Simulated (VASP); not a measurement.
Calculation: PBEsol GGA, VASP's PBE PAW potentials (set 64) (plane waves; VASP).

VASP input:

POSCAR:
```
Cs2PdCl4
7.2578430
  1.0000000000   0.0000000000   0.0000000000
  0.0000000000   1.0000000000   0.0000000000
  0.0000000000   0.0000000000   0.6309771374
Cs Pd Cl
2 1 4
Cart
  0.0000000000   0.5000000000   0.3154885687
  0.5000000000   0.0000000000   0.3154885687
  0.0000000000   0.0000000000   0.0000000000
  0.2210000000   0.2210000000   0.0000000000
  0.7790000000   0.2210000000   0.0000000000
  0.7790000000   0.7790000000   0.0000000000
  0.2210000000   0.7790000000   0.0000000000
```

**KPOINTS**
```
Automatic mesh
0
Gamma
3 3 4
0 0 0
```

### INCAR
```
# general
SYSTEM  = Cs2PdCl4
PREC    = Accurate
ENCUT   = 300
LREAL   = F
LASPH   = T

# electronic loop
EDIFF   = 1E-6
NELM    = 100
ALGO    = Normal
LMAXMIX = 4

# smearing
ISMEAR  = 0
SIGMA   = 0.05

# functional
GGA     = PS

# ions
ISIF    = 2

# output
LWAVE   = F
LCHARG  = F
```

POTCAR, in this order: Cs_sv Pd Cl (PBE.64 set). Program: vasp_std.

Output of the run:

**OUTCAR**
```
 ion  position               nearest neighbor table
   1  0.000  0.500  0.500-
   2  0.500  0.000  0.500-
   3  0.000  0.000  0.000-   4 2.27   5 2.27   6 2.27   7 2.27
   4  0.221  0.221  0.000-   3 2.27
   5  0.779  0.221  0.000-   3 2.27
   6  0.779  0.779  0.000-   3 2.27
   7  0.221  0.779  0.000-   3 2.27
  LATTYP: Found a simple tetragonal cell.
 ALAT       =     7.2578430000
 C/A-ratio  =     0.6309771374
 Subroutine PRICEL returns:
 Original cell was already a primitive cell.
 Subroutine GETGRP returns: Found 16 space group operations
The static configuration has the point symmetry D_4h.
The dynamic configuration has the point symmetry D_4h.
 Subroutine INISYM returns: Found 16 space group operations
 Subroutine IBZKPT returns following result:
 Found      9 irreducible k-points:

 Following reciprocal coordinates:
            Coordinates               Weight
  0.000000  0.000000  0.000000      1.000000
  0.333333  0.000000  0.000000      4.000000
  0.333333  0.333333  0.000000      4.000000
  0.000000  0.000000  0.250000      2.000000
  0.333333  0.000000  0.250000      8.000000
  0.333333  0.333333  0.250000      8.000000
  0.000000  0.000000  0.500000      1.000000
  0.333333  0.000000  0.500000      4.000000
  0.333333  0.333333  0.500000      4.000000
   k-points           NKPTS =      9   k-points in BZ     NKDIM =      9   number of bands    NBANDS=     33
   number of dos      NEDOS =    301   number of ions     NIONS =      7
   total plane-waves  NPLWV =  49392
   dimension x,y,z NGX =    42 NGY =   42 NGZ =   28
   dimension x,y,z NGXF=    84 NGYF=   84 NGZF=   56
   ions per type =               2   1   4
   PREC   = accura    normal or accurate (medium, high low for compatibility)
   ISTART =      0    job   : 0-new  1-cont  2-samecut
   ICHARG =      2    charge: 1-file 2-atom 10-const
...
```

### OSZICAR
```
       N       E                     dE             d eps       ncg     rms          rms(c)
DAV:   1     0.341830119397E+03    0.34183E+03   -0.17779E+04   594   0.918E+02
DAV:   2     0.216443116117E+01   -0.33967E+03   -0.33438E+03   805   0.232E+02
DAV:   3    -0.265071197988E+02   -0.28672E+02   -0.28568E+02   706   0.784E+01
DAV:   4    -0.269739355033E+02   -0.46682E+00   -0.46645E+00   764   0.113E+01
DAV:   5    -0.269832597918E+02   -0.93243E-02   -0.93226E-02   748   0.147E+00    0.143E+01
DAV:   6    -0.258744770918E+02    0.11088E+01   -0.56321E+00   608   0.147E+01    0.870E+00
DAV:   7    -0.257043201476E+02    0.17016E+00   -0.13733E+00   647   0.825E+00    0.485E+00
DAV:   8    -0.256807157872E+02    0.23604E-01   -0.16621E-01   734   0.197E+00    0.893E-01
DAV:   9    -0.256861011495E+02   -0.53854E-02   -0.25645E-02   675   0.110E+00    0.307E-01
DAV:  10    -0.256946926468E+02   -0.85915E-02   -0.73111E-03   615   0.488E-01    0.133E-01
DAV:  11    -0.256973314743E+02   -0.26388E-02   -0.10848E-03   650   0.152E-01    0.617E-02
DAV:  12    -0.256985143651E+02   -0.11829E-02   -0.89119E-04   608   0.127E-01    0.398E-02
DAV:  13    -0.256985302781E+02   -0.15913E-04   -0.45779E-05   723   0.352E-02    0.120E-02
DAV:  14    -0.256985413433E+02   -0.11065E-04   -0.14380E-05   641   0.223E-02    0.306E-03
DAV:  15    -0.256985420153E+02   -0.67200E-06   -0.99037E-07   524   0.657E-03
   1 F= -.25698542E+02 E0= -.25698542E+02  d E =-.329415E-17
```

OUTCAR:
```
------------------------ aborting loop because EDIFF is reached ----------------------------------------
  FORCE on cell =-STRESS in cart. coord.  units (eV):
  Direction    XX          YY          ZZ          XY          YZ          ZX
  --------------------------------------------------------------------------------------
  Total        1.7985536      1.7985536      0.4678963      0.0000000      0.0000000      0.0000000
  in kB       11.9453156     11.9453156      3.1075909      0.0000000      0.0000000      0.0000000
  external PRESSURE =       8.9994074 kB  Pullay stress =       0.0000000 kB
  volume of cell :      241.23
      direct lattice vectors                 reciprocal lattice vectors
     7.257843000  0.000000000  0.000000000     0.137781983  0.000000000  0.000000000
     0.000000000  7.257843000  0.000000000     0.000000000  0.137781983  0.000000000
     0.000000000  0.000000000  4.579533000     0.000000000  0.000000000  0.218362877
 POSITION                                       TOTAL-FORCE (eV/Angst)
 -----------------------------------------------------------------------------------
      0.00000      3.62892      2.28977         0.000000      0.000000      0.000000
      3.62892      0.00000      2.28977         0.000000      0.000000      0.000000
      0.00000      0.00000      0.00000         0.000000      0.000000      0.000000
      1.60398      1.60398      0.00000         0.219226      0.219226      0.000000
      5.65386      1.60398      0.00000        -0.219226      0.219226     -0.000000
      5.65386      5.65386      0.00000        -0.219226     -0.219226      0.000000
      1.60398      5.65386      0.00000         0.219226     -0.219226      0.000000
 -----------------------------------------------------------------------------------
    total drift:                                0.000000      0.000000      0.000000
  FREE ENERGIE OF THE ION-ELECTRON SYSTEM (eV)
  ---------------------------------------------------
  free  energy   TOTEN  =       -25.6985420153 eV

  energy  without entropy=      -25.6985420153  energy(sigma->0) =      -25.69854202
```
(Selected blocks of OUTCAR.)

At this cut-off the stress carries a Pulay error, which pulls relaxed volumes low.

The structure comes from a measured Cs2PdCl4 entry of the Crystallography Open Database, whose conditions weren't checked. The cell was rescaled from that entry's and not relaxed at this level, so the stress and forces are not those of the measured structure. The run is one of a series of settings (KPOINTS 3×3×4 Γ-centred mesh against the base run), some of them coarse on purpose.
